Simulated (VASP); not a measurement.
# Sn4Te3Se (C2/m) in VASP: single point with PBEsol

Aim: the single point of Sn4Te3Se with PBEsol.

Program: VASP 6.6.1. These are calculated values, not measurements. Logs are shortened: lines on timing, memory, paths and dates and some standing lists are left out, and cuts for length are marked.

### 1 The cell of the first run

It takes space group C2/m (No. 12, monoclinic). Conventional cell: a = 14.737 Å, b = 4.443 Å, c = 7.696 Å, α = 90.00°, β = 100.02°, γ = 90.00°. Sn (site symmetry m) has 1 Se at 3.14 Å and 5 Te at 3.14 Å within 4.1 Å. Within 4.1 Å of Sn (site symmetry m) lie 2 Se at 3.14 Å and 4 Te at 3.14 Å. Within 4.1 Å of Se (site symmetry 2/m) lie 6 Sn at 3.14 Å. Within 4.1 Å of Te (site symmetry m) lie 6 Sn at 3.14 Å. Te (site symmetry 2/m) has 6 Sn at 3.14 Å within 4.1 Å.

### 2 Single point, PBEsol

Contents of INCAR:

```
SYSTEM = Sn4Te3Se
PREC = Accurate
ENCUT = 500
EDIFF = 1E-6
ISMEAR = 0
SIGMA = 0.1
LREAL = .FALSE.
LASPH = .TRUE.
NELM = 120
ALGO = Normal
ISIF = 2
LWAVE = .FALSE.
LCHARG = .FALSE.
GGA = PS
NBANDS = 50
GGA_COMPAT = .FALSE.
```

Contents of KPOINTS:

```
Automatic mesh
0
G
  4 4 4
  0 0 0
```

Contents of POSCAR:

```
Sn4Te3Se
1.0
    0.0000000000     -3.1418598000     -3.1418598000
    3.1418598000      6.2837196000     -3.1418598000
    6.2837196000     -3.1418598000      3.1418598000
Sn Se Te
4 1 3
Direct
    0.7500000000      0.5000000000      0.2500000000
    0.5000000000      0.0000000000      0.5000000000
    0.2500000000      0.5000000000      0.7500000000
    0.0000000000      0.0000000000      0.0000000000
    0.8750000000      0.7500000000      0.6250000000
    0.6250000000      0.2500000000      0.8750000000
    0.3750000000      0.7500000000      0.1250000000
    0.1250000000      0.2500000000      0.3750000000
```

Potentials or basis: VASP PAW PBE potentials, release 64 (Sn_d, Se, Te).

Launch:

```console
$ cat potpaw_PBE.64/Sn_d/POTCAR potpaw_PBE.64/Se/POTCAR potpaw_PBE.64/Te/POTCAR > POTCAR
$ mpirun -np 1 vasp_std > vasp.out
```

OUTCAR:

```text
SYSTEM = Sn4Te3Se
   PREC = Accurate
   ENCUT = 500
   EDIFF = 1E-6
   ISMEAR = 0
   LREAL = .FALSE.
   LASPH = .TRUE.
   NELM = 120
   ISIF = 2
   GGA = PS

 ion  position               nearest neighbor table
   1  0.750  0.500  0.250-   7 3.14   8 3.14   6 3.14   7 3.14   5 3.14   8 3.14
   2  0.500  0.000  0.500-   5 3.14   8 3.14   6 3.14   7 3.14   8 3.14   5 3.14
   3  0.250  0.500  0.750-   5 3.14   6 3.14   5 3.14   7 3.14   8 3.14   6 3.14
   4  0.000  0.000  0.000-   6 3.14   7 3.14   6 3.14   5 3.14   8 3.14   7 3.14
   5  0.875  0.750  0.625-   2 3.14   3 3.14   2 3.14   1 3.14   4 3.14   3 3.14
   6  0.625  0.250  0.875-   3 3.14   4 3.14   2 3.14   3 3.14   1 3.14   4 3.14
   7  0.375  0.750  0.125-   1 3.14   4 3.14   2 3.14   3 3.14   4 3.14   1 3.14
   8  0.125  0.250  0.375-   1 3.14   2 3.14   1 3.14   3 3.14   4 3.14   2 3.14

  LATTYP: Found a base centered monoclinic cell.
 ALAT       =    14.7366287211
 B/A-ratio  =     0.3015113446
 C/A-ratio  =     0.5222329679
 COS(beta)  =    -0.1740776560

  Lattice vectors:

 A1 = (   3.1418598000,   3.1418598000,  -6.2837196000)
 A2 = (   3.1418598000,   6.2837196000,  -3.1418598000)
 A3 = (   6.2837196000,  -3.1418598000,   3.1418598000)

Analysis of symmetry for initial positions (statically):
=====================================================================
 Subroutine PRICEL returns:
 Original cell was already a primitive cell.

 Routine SETGRP: Setting up the symmetry group for a
 base centered monoclinic supercell.

 Subroutine GETGRP returns: Found  4 space group operations
 (whereof  2 operations were pure point group operations)
 out of a pool of  4 trial point group operations.

The static configuration has the point symmetry C_1h.
 The point group associated with its full space group is C_2h.

Analysis of symmetry for dynamics (positions and initial velocities):
=====================================================================
 Subroutine PRICEL returns:
 Original cell was already a primitive cell.

 Routine SETGRP: Setting up the symmetry group for a
 base centered monoclinic supercell.

 Subroutine GETGRP returns: Found  4 space group operations
 (whereof  2 operations were pure point group operations)
 out of a pool of  4 trial point group operations.

The dynamic configuration has the point symmetry C_1h.
 The point group associated with its full space group is C_2h.

 Subroutine INISYM returns: Found  4 space group operations
[... 113 lines left out ...]
   NFREE  =      0    steps in history (QN), initial steepest desc. (CG)
   ISIF   =      2    stress and relaxation
   ISYM   =      2    0-nonsym 1-usesym 2-fastsym
   POTIM  = 0.5000    time-step for ionic-motion
   TEBEG  =    0.0;   TEEND  =   0.0 temperature during run
   PSTRESS=    0.0 pullay stress
   NELECT =      80.0000    total number of electrons
   NUPDOWN=      -1.0000    fix difference up-down
   EMIN   =  10.00;   EMAX   =-10.00  energy-range for DOS
   EFERMI =   0.00;   METHOD = LEGACY
   ISMEAR =     0;   SIGMA  =   0.10  broadening in eV -4-tet -1-fermi 0-gaus
   EFERMI_NEDOS =   21; number of points for ismear=-14 and -15
   IALGO  =     38    algorithm
   IMIX   =      4    mixing-type and parameters
     AMIX     =   0.40;   BMIX     =  1.00
     AMIX_MAG =   1.60;   BMIX_MAG =  1.00
  volume/ion in A,a.u.               =      31.01       209.29
  Fermi-wavevector in a.u.,A,eV,Ry     =   1.122591  2.121388 17.146190  1.260209
  Thomas-Fermi vector in A             =   2.259251
   LORBIT       =      0    0 simple, 1 ext, 2 COOP (PROOUT), +10 PAW based schemes
   GGA     = PS    functional components
   LHFCALC =     F    Hartree Fock is set to
   AEXX    =    0.0000 exact exchange contribution
   IVDW    =     0    specifies the selected vdW correction
   LEPSILON=     F    determine dielectric tensor
   LRPA    =     F    only Hartree local field effects (RPA)
 non-spin polarized calculation
 Gauss-broadening in eV      SIGMA  =   0.10
  energy-cutoff  :      500.00
  volume of cell :      248.11
 maximum number of plane-waves:      6340
   NGX = 17   NGY = 29   NGZ = 29

 number of electron      80.0000009 magnetization

 Free energy of the ion-electron system (eV)
  ---------------------------------------------------
  ext. energy  EPLUGINS =         0.00000000
  ---------------------------------------------------
  free energy    TOTEN  =       -33.78742866 eV

  energy without entropy =      -33.78396021  energy(sigma->0) =      -33.78569444

 E-fermi :   6.2510     XC(G=0):  -9.5750

 val. band max:        6.1895853504   @ k =   0.0000   0.5000  -0.0000
 cond. band min:       6.3306959845   @ k =   0.5000  -0.0000   0.5000
 fundamental gap:      0.1411106341
 Fermi energy:         6.2509569758

 k-point     1 :       0.0000    0.0000    0.0000
  band No.  band energies     occupation
      1     -15.5360      2.00000
      2     -15.5348      2.00000
      3     -15.5345      2.00000
      4     -15.5315      2.00000
      5     -15.5268      2.00000
      6     -15.5229      2.00000
[... 1261 lines left out ...]
     49       9.6153      0.00000
     50       9.6424      0.00000

------------------------ aborting loop because EDIFF is reached ----------------------------------------

  FORCE on cell =-STRESS in cart. coord.  units (eV):
  Direction    XX          YY          ZZ          XY          YZ          ZX
  --------------------------------------------------------------------------------------
  -------------------------------------------------------------------------------------
  Total       -2.5371846     -2.5551635     -2.5551635      0.0286085      0.0477443     -0.0286085
  in kB      -16.3837103    -16.4998080    -16.4998080      0.1847377      0.3083060     -0.1847377
  external PRESSURE =     -16.4611088 kB  Pullay stress =       0.0000000 kB

 VOLUME and BASIS-vectors are now :
 -----------------------------------------------------------------------------
  energy-cutoff  :      500.00
  volume of cell :      248.11
      direct lattice vectors                 reciprocal lattice vectors
     0.000000000 -3.141859800 -3.141859800     0.039785353 -0.119356058 -0.198926763
     3.141859800  6.283719600 -3.141859800     0.079570705  0.079570705 -0.079570705
     6.283719600 -3.141859800  3.141859800     0.119356058 -0.039785353  0.039785353

 POSITION                                       TOTAL-FORCE (eV/Angst)
 -----------------------------------------------------------------------------------
      3.14186      0.00000     -3.14186         0.353656      0.027631     -0.027631
      3.14186     -3.14186      0.00000        -0.041016     -0.367308      0.367308
      6.28372      0.00000      0.00000         0.041016      0.367308     -0.367308
      0.00000      0.00000      0.00000        -0.353656     -0.027631      0.027631
      6.28372     -0.00000     -3.14186         0.000000     -0.000000      0.000000
      6.28372     -3.14186      0.00000         0.075841      0.044254     -0.044254
      3.14186      3.14186     -3.14186         0.000000     -0.000000      0.000000
      3.14186      0.00000      0.00000        -0.075841     -0.044254      0.044254
 -----------------------------------------------------------------------------------
    total drift:                                0.000000      0.000000     -0.000000

  FREE ENERGIE OF THE ION-ELECTRON SYSTEM (eV)
  ---------------------------------------------------
  free  energy   TOTEN  =       -33.7874286641 eV

  energy  without entropy=      -33.7839602103  energy(sigma->0) =      -33.78569444
```

Run time: 5.5 min. Hardware: 1 thread of Oxide Virtual Turin-like, shared host; peak memory 0.43 GiB.

What came out:

```
Free energy            : -33.7874 eV
Pressure               : -1.6 GPa
Largest force          : 0.521 eV/Å
Band gap on the k mesh : 0.14 eV (least direct gap 0.16 eV)
```

Forces in eV/Å, atoms in the order of the input:
```
Sn   0.354  0.028 -0.028
Sn  -0.041 -0.367  0.367
Sn   0.041  0.367 -0.367
Sn  -0.354 -0.028  0.028
Se   0.000  0.000  0.000
Te   0.076  0.044 -0.044
Te   0.000  0.000  0.000
Te  -0.076 -0.044  0.044
```

Caveat: semilocal functionals underestimate gaps, and a narrow one can read as zero; the PAW data sets were made with another functional, which shifts forces and pressure a little; spin-orbit coupling is left out, which moves the levels of the heavy elements. A k mesh can miss the band edges.
